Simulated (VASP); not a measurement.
## VASP inputs for LiTlSe$_{2}$ (I-III-VI2 ordering on zincblende lattice)

INCAR

```
NELM = 120
IBRION = -1
LREAL = .FALSE.
NSW = 0
GGA = PS
LWAVE = .FALSE.
PREC = Accurate
EDIFF = 1E-7
ISMEAR = -1
LCHARG = .FALSE.
NBANDS = 22
ENCUT = 520
ISIF = 2
SIGMA = 0.02
LASPH = .TRUE.
```

KPOINTS

```
KPOINTS created by Atomic Simulation Environment
0
Gamma
8 8 8
0 0 0
```

KPOINTS_OPT

```
special points
10
Reciprocal
0.0000000000 0.0000000000 0.0000000000 1
0.5000000000 0.0000000000 0.0000000000 1
0.5000000000 0.1875804269 -0.1875804269 1
0.8124195731 0.5000000000 0.1875804269 1
0.5000000000 0.5000000000 0.5000000000 1
0.3437902135 0.0000000000 -0.3437902135 1
0.6562097865 0.3437902135 0.0000000000 1
0.5000000000 0.5000000000 0.0000000000 1
0.6562097865 0.6562097865 0.1875804269 1
0.0500000000 0.0500000000 0.0500000000 1
```

POSCAR

```
Li Tl Se
 1.0000000000000000
     2.1308925933103842    1.2302714123453804    6.9460713511262009
    -2.1308925933103842    1.2302714123453804    6.9460713511262009
    -0.0000000000000000   -2.4605428247404091    6.9460713511174061
 Li  Tl  Se
   1   1   2
Cartesian
  2.1308925933103842  1.2302714123448302  7.1770696035495787
 -0.0000000000000000 -0.0000000000242906 10.1953007006447471
 -0.0000000000000001 -0.0000000000182278  7.6506298367831223
  0.0000000000000001 -0.0000000000438150 18.3899458014620940
```

VASP ran with the recommended PBE PAW datasets (28 valence electrons in the cell).

Problem. Predict the results.

Solution. gap between bands v and c 0.00 eV; least direct gap 0.00 eV; pressure -0.7 GPa; largest force 0.06 eV/Å.

Band v is the last that the valence electrons fill when counted band by band, and c is the next. Levels in eV from the top of v:

```json
{"point": "Γ", "v−1": "-0.35", "v": "0.00", "c": "0.00", "c+1": "4.15"}
{"point": "L", "v−1": "-1.90", "v": "-0.72", "c": "1.93", "c+1": "3.73"}
{"point": "B1", "v−1": "-1.38", "v": "-1.01", "c": "1.84", "c+1": "3.66"}
{"point": "B", "v−1": "-1.38", "v": "-1.01", "c": "1.84", "c+1": "3.66"}
{"point": "Z", "v−1": "-0.16", "v": "-0.16", "c": "0.84", "c+1": "4.38"}
{"point": "X", "v−1": "-1.47", "v": "-1.01", "c": "1.89", "c+1": "3.74"}
{"point": "Q", "v−1": "-1.47", "v": "-1.01", "c": "1.89", "c+1": "3.74"}
{"point": "F", "v−1": "-0.98", "v": "-0.44", "c": "0.71", "c+1": "2.63"}
```

Run time: the PBEsol single point behind this (4 atoms in its input) took 8.8 min of wall time on one MPI rank of Intel Xeon Platinum 8488C. Command: `mpirun -np 1 vasp_std`. The host was shared with other jobs, which can slow a run.
